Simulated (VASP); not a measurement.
```
HfSi2
1.0
    1.83600    -7.28500     0.00000
    1.83600     7.28500     0.00000
    0.00000     0.00000     3.64100
Si Hf
4 2
Direct
  0.55900   0.44100   0.25000
  0.44100   0.55900   0.75000
  0.25000   0.75000   0.25000
  0.75000   0.25000   0.75000
  0.89400   0.10600   0.25000
  0.10600   0.89400   0.75000
```

Computed with PBE GGA, VASP's PBE PAW potentials (set 64) (plane waves; VASP). Numerical set-up: 300 eV cut-off, 6×6×6 Γ-centred mesh, Gaussian smearing of 0.050 eV, potentials Si Hf_pv.

At this cut-off the stress carries a Pulay error, which pulls relaxed volumes low.

### Question
Give the stress tensor in GPa (positive for a compressed cell).

### Answer

```
 3.08   0.00   0.00
 0.00  -0.80   0.00
 0.00   0.00   0.84
```
The pressure is its mean diagonal, 1.04 GPa.

The structure comes from a measured HfSi2 entry of the Crystallography Open Database, whose conditions weren't checked. The cell was not relaxed at this level.
